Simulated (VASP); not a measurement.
Data:

```
AlN
1.0
    1.55665    -2.69620     0.00000
    1.55665     2.69620     0.00000
    0.00000     0.00000     4.98373
Al N
2 2
Cartesian
  1.55665  -0.89873   2.49198
  1.40665   0.89873   0.00012
  1.55665  -0.89873   4.39553
  1.55665   0.89873   1.90366
```

These are PBEsol GGA, VASP's PBE PAW potentials (set 64) (plane waves; VASP) values and carry that method's errors. Settings: 600 eV cut-off, 8×8×4 Γ-centred mesh, Gaussian smearing of 0.050 eV, potentials Al N.

Question: Which forces act on the atoms, in eV/Å?

Answer: 
```
atom      Fx      Fy      Fz
----  ------  ------  ------
Al1   -0.099   0.018   0.028
Al2    2.447  -0.601   0.355
N3    -2.132   0.582  -0.323
N4    -0.216   0.001  -0.059
```

Question: Give the stress tensor in GPa (positive for a compressed cell).

Answer: 
```
 2.70  -5.54   3.29
-5.54   1.23  -1.24
 3.29  -1.24   0.32
```
The pressure is its mean diagonal, 1.42 GPa.

The compound is AlN in the wurtzite structure. This cell was strained or had an atom moved on purpose.
